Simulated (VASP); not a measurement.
These are PBEsol GGA, VASP's PBE PAW potentials (set 64) (plane waves; VASP) values and carry that method's errors.

Input for VASP

### KPOINTS
```
k-points along high-symmetry lines
10
Line-mode
Reciprocal
  0.000000   0.000000   0.000000 ! GAMMA
  0.000000   0.500000   0.000000 ! M

  0.000000   0.500000   0.000000 ! M
 -0.333333   0.666667   0.000000 ! K

 -0.333333   0.666667   0.000000 ! K
  0.000000   0.000000   0.000000 ! GAMMA

  0.000000   0.000000   0.000000 ! GAMMA
  0.000000   0.000000   0.500000 ! A

  0.000000   0.000000   0.500000 ! A
  0.000000   0.500000   0.500000 ! L

  0.000000   0.500000   0.500000 ! L
 -0.333333   0.666667   0.500000 ! H

 -0.333333   0.666667   0.500000 ! H
  0.000000   0.000000   0.500000 ! A

  0.000000   0.500000   0.500000 ! L
  0.000000   0.500000   0.000000 ! M

 -0.333333   0.666667   0.500000 ! H
 -0.333333   0.666667   0.000000 ! K
```

INCAR:
```
# general
SYSTEM   =  Os
PREC     =  Accurate
ENCUT    =  400   # plane-wave cut-off (eV)
LREAL    =  .FALSE.   # projection in real space or not
LASPH    =  .TRUE.   # aspherical one-centre terms
ICHARG   =  11

# electronic loop
EDIFF    =  1E-7   # SCF stop (eV)
NELM     =  100   # most electronic steps
ALGO     =  Normal   # blocked Davidson
LMAXMIX  =  6

# smearing
ISMEAR   =  0
SIGMA    =  0.05   # width (eV)

# functional
GGA      =  PS

# output
LWAVE    =  .FALSE.
LCHARG   =  .FALSE.
LORBIT   =  11   # lm-projected
```

### POSCAR
```
Os
1
    1.3654888047    -2.3650956343    -0.0000000000
    1.3654888047     2.3650956343    -0.0000000000
    0.0000000000     0.0000000000     4.3062269472
Os
2
Direct
  0.3333330000   0.6666670000   0.2500000000
  0.6666670000   0.3333330000   0.7500000000
```

POTCAR, in this order: Os (PBE.64 set). Program: vasp_std. Read from the step before: CHGCAR.

Output

### OSZICAR
```
       N       E                     dE             d eps       ncg     rms          rms(c)
DAV:   1     0.828791014165E+02    0.82879E+02   -0.66187E+03  2164   0.103E+03
DAV:   2    -0.190977812229E+02   -0.10198E+03   -0.91299E+02  2352   0.366E+02
DAV:   3    -0.245298011512E+02   -0.54320E+01   -0.50578E+01  2540   0.680E+01
DAV:   4    -0.246477354359E+02   -0.11793E+00   -0.11726E+00  2352   0.964E+00
DAV:   5    -0.246493285923E+02   -0.15932E-02   -0.15928E-02  2460   0.887E-01
DAV:   6    -0.246493679320E+02   -0.39340E-04   -0.39340E-04  2576   0.123E-01
DAV:   7    -0.246493691518E+02   -0.12198E-05   -0.12194E-05  2500   0.159E-02
DAV:   8    -0.246493692000E+02   -0.48172E-07   -0.48210E-07  1976   0.284E-03
   1 F= -.24649369E+02 E0= -.24648989E+02  d E =-.760243E-03
```

File OUTCAR:
```
 val. band max:        9.4158936472   @ k =   0.0000   0.0000   0.0000

 cond. band min:       9.4845312441   @ k =   0.0000   0.2778   0.0000



 k-point     1 :       0.0000    0.0000    0.0000
  band No.  band energies     occupation
      1      -1.6520      2.00000
      2       1.5140      2.00000
      3       6.2921      2.00000
      4       6.2921      2.00000
      5       6.5766      2.00000
      6       7.1511      2.00000
      7       7.1511      2.00000
      8       7.7951      2.00000
      9       7.7952      2.00000
     10       9.4159      1.79525
     11      11.0984      0.00000
     12      11.0984      0.00000

 k-point     2 :       0.0000    0.0556    0.0000
  band No.  band energies     occupation
      1      -1.5257      2.00000
      2       1.6267      2.00000
      3       6.0064      2.00000
      4       6.4034      2.00000
      5       6.8271      2.00000
      6       7.0743      2.00000
      7       7.2551      2.00000
      8       7.6436      2.00000
      9       7.7035      2.00000
     10       8.8072      2.00000
     11      11.1633      0.00000
     12      11.8922      0.00000

 k-point     3 :       0.0000    0.1111    0.0000
  band No.  band energies     occupation
      1      -1.1573      2.00000
      2       1.9423      2.00000
      3       5.5783      2.00000
      4       6.7332      2.00000
      5       6.8395      2.00000
      6       7.0365      2.00000
      7       7.2260      2.00000
      8       7.4607      2.00000
      9       7.5621      2.00000
     10       8.1587      2.00000
     11      11.3279      0.00000
     12      13.2560      0.00000

 k-point     4 :       0.0000    0.1667    0.0000
  band No.  band energies     occupation
      1      -0.5804      2.00000
      2       2.3775      2.00000
      3       5.1707      2.00000
      4       6.1018      2.00000
      5       6.5686      2.00000
      6       7.1335      2.00000
      7       7.2682      2.00000
...
```

The density is held fixed in this step, so its total energy and stress have no physical meaning. Unless said otherwise, spin-orbit coupling is left out, though it shifts the bands of the heavy elements here.

Os is a metal here: bands cross the Fermi level, so the "val. band max" and "cond. band min" lines don't mark a real gap. The occupations rest on a Fermi level found from the k-points of this path alone, not from a full mesh.

The crystal is Os in the hcp structure. It was relaxed first.
